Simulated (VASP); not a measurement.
Calculation: PBEsol GGA, VASP's PBE PAW potentials (set 64) (plane waves; VASP).

VASP input:

### INCAR
```
ALGO = Normal
EDIFF = 1E-6
EDIFFG = -0.02
ENCUT = 500
GGA = PS
IBRION = 2
ISIF = 3
ISMEAR = 1
ISPIN = 2
LASPH = .TRUE.
LCHARG = .FALSE.
LMAXMIX = 4
LORBIT = 10
LREAL = .FALSE.
LWAVE = .FALSE.
MAGMOM = -0.0 3*0.2
NELM = 100
NSW = 40
PREC = Accurate
SIGMA = 0.1
SYSTEM = Ni3Al
```

KPOINTS:
```
Automatic mesh
0
Gamma
9 9 9
0 0 0
```

POSCAR:
```
Ni3Al
1
    3.5185715320     0.0000000000     0.0000000000
    0.0000000000     3.5185715320     0.0000000000
    0.0000000000     0.0000000000     3.5185715320
Al Ni
1 3
Direct
  0.0000000000   0.0000000000   0.0000000000
  0.0000000000   0.5000000000   0.5000000000
  0.5000000000   0.0000000000   0.5000000000
  0.5000000000   0.5000000000   0.0000000000
```

POTCAR, in this order: Al Ni (PBE.64 set). Program: vasp_std.

**Question.** Estimate the energy per atom (σ→0) and band gap (on the k-mesh).

**Answer.** 
The energy per atom (σ→0) comes out as -6.070 eV/atom. The band gap (on the k-mesh) comes out as none (metal, semimetal or under 0.01 eV).

### OSZICAR
```
...
DAV:  12    -0.242834307604E+02    0.23910E-02   -0.14211E-03  3352   0.726E-01    0.463E-01
DAV:  13    -0.242817114276E+02    0.17193E-02   -0.30552E-02  3320   0.306E+00    0.416E-01
DAV:  14    -0.242817557079E+02   -0.44280E-04   -0.21887E-03  3188   0.818E-01    0.318E-01
DAV:  15    -0.242809385163E+02    0.81719E-03   -0.70691E-04  3436   0.479E-01    0.166E-01
DAV:  16    -0.242806551276E+02    0.28339E-03   -0.17282E-03  3356   0.730E-01    0.787E-02
DAV:  17    -0.242806921767E+02   -0.37049E-04   -0.17208E-04  3224   0.243E-01    0.422E-02
DAV:  18    -0.242806925294E+02   -0.35269E-06   -0.69557E-06  3116   0.407E-02
   1 F= -.24280693E+02 E0= -.24280706E+02  d E =-.242807E+02  mag=     0.0073
```

The compound is Ni3Al in the L1_2 structure. It was relaxed first. The run started from 0.2 μB on each Ni and ended almost without a moment. Ni3Al is a weak itinerant ferromagnet, whose small moment depends sensitively on k-mesh, smearing and volume, so this one run on a 9×9×9 mesh with 0.1 eV smearing doesn't show that its ground state is non-magnetic.
